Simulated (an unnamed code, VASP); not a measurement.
# Cross-check of HfSnCSeS between VASP and the unnamed code, part 2 of 2

One calculation is typed for both programs; each brings its own data sets. How far apart do they land? Of the first pair: The structure shown is the start of the unnamed-code relaxation below; VASP solves that cell, so the two are compared at the walk's first step.

VASP 6.6.1 and the unnamed code.

So far: The structure; the unnamed code: relaxation, PBE with D3(BJ); VASP: single point, PBE with D3(BJ), start cell, pair 1.

### 3. VASP: single point, PBE with D3(BJ), start cell, pair 1 (continued)

Level of this step: PBE with D3(BJ); plane waves and PAW (Hf_pv, S, Se, Sn_d, C) (VASP).

Numbers of over 12 decimals in the logs are rounded to 6 here.

From OUTCAR (step 3):

```text
ion  position               nearest neighbor table
   1  0.000  0.000  0.458-   2 2.59   3 2.59   2 2.59   3 2.59   2 2.59   3 2.59
   2  0.333  0.667  0.495-   1 2.59   1 2.59   1 2.59
   3  0.667  0.333  0.420-   1 2.59   1 2.59   1 2.59
   4  0.333  0.667  0.580-   5 2.11   5 2.11   5 2.11
   5  0.000  0.000  0.580-   4 2.11   4 2.11   4 2.11

  LATTYP: Found a hexagonal cell.
 ALAT       =     3.6525000000
 C/A-ratio  =    10.9514031485

 Subroutine GETGRP returns: Found  6 space group operations
 (whereof  6 operations were pure point group operations)

The static configuration has the point symmetry C_3v.

 Found      7 irreducible k-points:

   k-points           NKPTS =      7   k-points in BZ     NKDIM =      7   number of bands    NBANDS=     26

   dimension x,y,z NGX =    28 NGY =   28 NGZ =  300
   dimension x,y,z NGXF=    56 NGYF=   56 NGZF=  600

   ENCUT  =  520.0 eV  38.22 Ry    6.18 a.u.   6.79  6.79 74.37*2*pi/ulx,y,z

   NELECT =      40.0000    total number of electrons

 k-points in reciprocal lattice and weights: Automatic mesh
   0.00000000  0.00000000  0.00000000       0.028
   0.16666667 -0.00000000  0.00000000       0.167
   0.33333333 -0.00000000  0.00000000       0.167
   0.50000000 -0.00000000  0.00000000       0.083
   0.16666667  0.16666667  0.00000000       0.167
   0.33333333  0.16666667  0.00000000       0.333
   0.33333333  0.33333333  0.00000000       0.056

 dipolmoment           0.000000      0.000000     -0.014607 electrons x Angstroem

 average (electrostatic) potential at core
       1 -45.9233       2 -93.9222       3 -60.7248       4-109.1846       5 -56.8247

 E-fermi :  -2.4859

 k-point     1 :       0.0000    0.0000    0.0000
  band No.  band energies     occupation
    ...
     16      -4.1895      2.00000
     17      -3.3400      2.00000
     18      -3.3400      2.00000
     19      -3.2381      2.00000
     20      -3.2381      2.00000
     21      -1.7963      0.00000
     22      -1.5057      0.00000
     23      -1.5057      0.00000
     24      -0.8687      0.00000
     25       1.4388      0.00000
    ...

 k-point     2 :       0.1667   -0.0000    0.0000
  band No.  band energies     occupation
    ...
     16      -5.0737      2.00000
     17      -4.8759      2.00000
     18      -3.9684      2.00000
     19      -3.7999      2.00000
     20      -3.7953      2.00000
     21      -1.6901      0.00000
     22      -0.7195      0.00000
     23      -0.6126      0.00000
     24      -0.0983      0.00000
     25       1.2291      0.00000
    ...

 k-point     3 :       0.3333   -0.0000    0.0000
  band No.  band energies     occupation
    ...
     16      -5.7150      2.00000
     17      -4.6822      2.00000
     18      -4.5892      2.00000
     19      -4.4166      2.00000
     20      -3.6703      2.00000
     21      -2.2415      0.00001
     22      -0.0268      0.00000
     23       0.1281      0.00000
     24       0.3452      0.00000
     25       1.0156      0.00000
    ...

 Edisp (eV)   -1.20523

  Total      -1.02290    -1.02290     0.69536     0.00000     0.00000     0.00000
  in kB      -3.54627    -3.54628     2.41075     0.00000     0.00000     0.00000
  external pressure =       -1.56 kB  Pullay stress =        0.00 kB

  energy-cutoff  :      520.00
  volume of cell :      462.14
      direct lattice vectors                 reciprocal lattice vectors
     3.652500000  0.000000000  0.000000000     0.273785079  0.158069878  0.000000000
    -1.826250000  3.163158000  0.000000000     0.000000000  0.316139757  0.000000000
     0.000000000  0.000000000 40.000000000     0.000000000  0.000000000  0.025000000

 POSITION                                       TOTAL-FORCE (eV/Angst)
 -----------------------------------------------------------------------------------
      0.00000      0.00000     18.30000        -0.000000      0.000000      1.827888
     -0.00000      2.10877     19.80000        -0.000000     -0.000000     -0.435630
      1.82625      1.05439     16.80000        -0.000000      0.000000     -1.280838
     -0.00000      2.10877     23.20000         0.000000     -0.000000     -0.233173
      0.00000      0.00000     23.20000         0.000000     -0.000000      0.121753
 -----------------------------------------------------------------------------------
    total drift:                               -0.000000      0.000002      0.000042

  FREE ENERGIE OF THE ION-ELECTRON SYSTEM (eV)
  ---------------------------------------------------
  free  energy   TOTEN  =       -33.4164481322 eV

  energy  without entropy=      -33.4127124723  energy(sigma->0) =      -33.41458030

 vacuum level on the upper side and lower side of the slab         2.092         2.320

 total charge
# of ion       s       p       d       tot
------------------------------------------
    1        0.313   6.520   1.475   8.307
    2        1.340   2.410   0.000   3.750
    3        1.458   2.481   0.036   3.975
    4        1.088   1.236  10.093  12.417
    5        0.849   1.450   0.000   2.299
--------------------------------------------------
tot          5.049  14.097  11.604  30.749

[... 3 further parts left out ...]
```

### 4. Side by side

Known differences besides the potentials themselves: the unnamed code cuts the interaction across the vacuum, VASP repeats the sheet with a dipole correction (LDIPOL); the data sets hold 66 valence electrons in the unnamed code (on its PAW soft_1 files) and 40 in VASP; the cutoff is 420 eV in the unnamed code and 520 eV in VASP. Total energies have different zeros and are not compared.

Forces (eV/Å; atoms numbered as in POSCAR):

```
atom       unnamed x, y, z          VASP x, y, z
 Hf1   0.000, 0.000, 1.812   0.000, 0.000, 1.828
  S2  0.000, 0.000, -0.373  0.000, 0.000, -0.436
 Se3  0.000, 0.000, -1.326  0.000, 0.000, -1.281
 Sn4  0.000, 0.000, -0.236  0.000, 0.000, -0.233
  C5   0.000, 0.000, 0.123   0.000, 0.000, 0.122
```

The forces differ by 20 meV/Å r.m.s., which is 3.5 % of the r.m.s. force of 0.591 eV/Å (both taken over all components). Where the cell holds vacuum, a pressure given here is an average over it and none of the material.

### 5. The unnamed code: relaxation, PBE with D3(BJ)

This run makes the geometry at which the two programs are then compared.

The structure compared here is the end of the unnamed-code relaxation.

This is the run of step 2 again, met here at its other cell.

### 6. VASP: single point, PBE with D3(BJ), relaxed cell, pair 2

The same cell, functional, mesh and smearing now go to VASP, with its own data sets.

INCAR reads:

```
SYSTEM = HfSnCSeS
PREC = Accurate
ENCUT = 520
EDIFF = 1E-06
NELM = 120
ISMEAR = -1
SIGMA = 0.02
LREAL = .FALSE.
ALGO = Normal
GGA = PE
IVDW = 12
NBANDS = 26
LASPH = .TRUE.
LORBIT = 11
LWAVE = .FALSE.
LCHARG = .FALSE.
ISIF = 2
LDIPOL = .TRUE.
IDIPOL = 3
DIPOL = 0.5 0.5 0.507
LVHAR = .TRUE.
GGA_COMPAT = .FALSE.
NELMDL = -8
KPAR = 2
```

POSCAR reads:

```
HfSnCSeS
1.0
    3.6153070292      0.0000000000      0.0000000000
   -1.8076535146      3.1309477298      0.0000000000
    0.0000000000      0.0000000000     40.0000000000
Hf S Se Sn C
1 1 1 1 1
Direct
    0.0000000000      0.0000000000      0.4608378605
    0.3333333333      0.6666666667      0.4972987041
    0.6666666667      0.3333333333      0.4198207307
    0.3333333333      0.6666666667      0.5754024414
    0.0000000000      0.0000000000      0.5791402633
```

KPOINTS reads:

```
Automatic mesh
0
Gamma
6 6 1
0 0 0
```

Potentials, in the order of the species: Hf_pv, S, Se, Sn_d and C (PBE family, release 64).

Run with:

```bash
mpirun -np 2 vasp_std
```

What it wrote:

```text
[... set-up lines as in an earlier step ...]
 entering main loop
       N       E                     dE             d eps       ncg     rms          rms(c)
DAV:   1     0.292110237356E+03    0.29211E+03   -0.17163E+04   468   0.119E+03
DAV:   2     0.453023555604E+01   -0.28758E+03   -0.28082E+03   482   0.251E+02
DAV:   3    -0.347640214497E+02   -0.39294E+02   -0.39108E+02   462   0.102E+02
DAV:   4    -0.362859007430E+02   -0.15219E+01   -0.15165E+01   518   0.232E+01
[...]
DAV:  47    -0.322964196425E+02   -0.10682E-05   -0.72865E-08   254   0.213E-03    0.139E-03
DAV:  48    -0.322964209688E+02   -0.13263E-05   -0.17417E-07   264   0.196E-03    0.572E-04
DAV:  49    -0.322964214511E+02   -0.48226E-06   -0.44920E-08   238   0.148E-03
   1 F= -.33557017E+02 E0= -.33555764E+02  d E =-.250780E-02
```

From OUTCAR (step 6):

```text
 Edisp (eV)   -1.26060

  Total      -0.22215    -0.22215    -0.14761    -0.00000    -0.00000    -0.00000
  in kB      -0.78609    -0.78609    -0.52234    -0.00000    -0.00000    -0.00000
  external pressure =       -0.70 kB  Pullay stress =        0.00 kB

 POSITION                                       TOTAL-FORCE (eV/Angst)
 -----------------------------------------------------------------------------------
      0.00000      0.00000     18.43351        -0.000000      0.000000      0.006625
     -0.00000      2.08730     19.89195         0.000000     -0.000000     -0.058406
      1.80765      1.04365     16.79283         0.000000     -0.000000      0.043955
     -0.00000      2.08730     23.01610        -0.000000      0.000000      0.008043
      0.00000      0.00000     23.16561        -0.000000      0.000000     -0.000216
 -----------------------------------------------------------------------------------
    total drift:                                0.000001     -0.000001     -0.000939

  FREE ENERGIE OF THE ION-ELECTRON SYSTEM (eV)
  ---------------------------------------------------
  free  energy   TOTEN  =       -33.5570174791 eV

  energy  without entropy=      -33.5545096788  energy(sigma->0) =      -33.55576358

[... 1 part as in an earlier step ...]

[... 2 further parts left out ...]
[key lines of the parts left out:]
E-fermi :  -2.7240
```

### 7. Differences

What differs besides the data sets and the points named for the pairs above, as far as they apply: the data sets hold 66 valence electrons in the unnamed code (on its PAW soft_1 files) and 40 in VASP. Total energies have different zeros and are not compared.

The largest component of a force difference here is 62 meV/Å. Where the cell holds vacuum, a pressure given here is an average over it and none of the material.

### 8. What came out

| Quantity | Value |
| --- | --- |
| r.m.s. force difference (single point, PBE with D3(BJ), start cell, pair 1) | 3.5 % of the r.m.s. force |
| r.m.s. force difference (single point, PBE with D3(BJ), relaxed cell, pair 2) | 20 meV/Å |

What this shows: The r.m.s. force difference is 20 meV/Å (single point, PBE with D3(BJ), relaxed cell, pair 2), beyond the 12 meV/Å picked in this series as the mark of a large difference. The data sets hold unlike numbers of valence electrons (66 in the unnamed code and 40 in VASP), so part of the differences may come from the potentials. What causes the difference of the single point, PBE with D3(BJ), start cell, pair 1 pair stays open here. What causes the difference of the single point, PBE with D3(BJ), relaxed cell, pair 2 pair stays open here. Such differences can come from data sets, numerical settings and the points named under the comparisons, not from the functional's error against experiment.

[Lines on the potential files, build, host, timing and source positions are cut from VASP's logs without a mark.]

[Logs are printed without paths, hosts, clocks, repeated set-up lines and the standing remarks that a program may print on its own settings, such as how far it seeks lower states.]

[Hosts, paths, dates, database ids (printed as entryN), source tags and the programs' standing remarks are cut or masked in the printed files.]

[VASP runs that did not converge can be left out without a line of their own.]
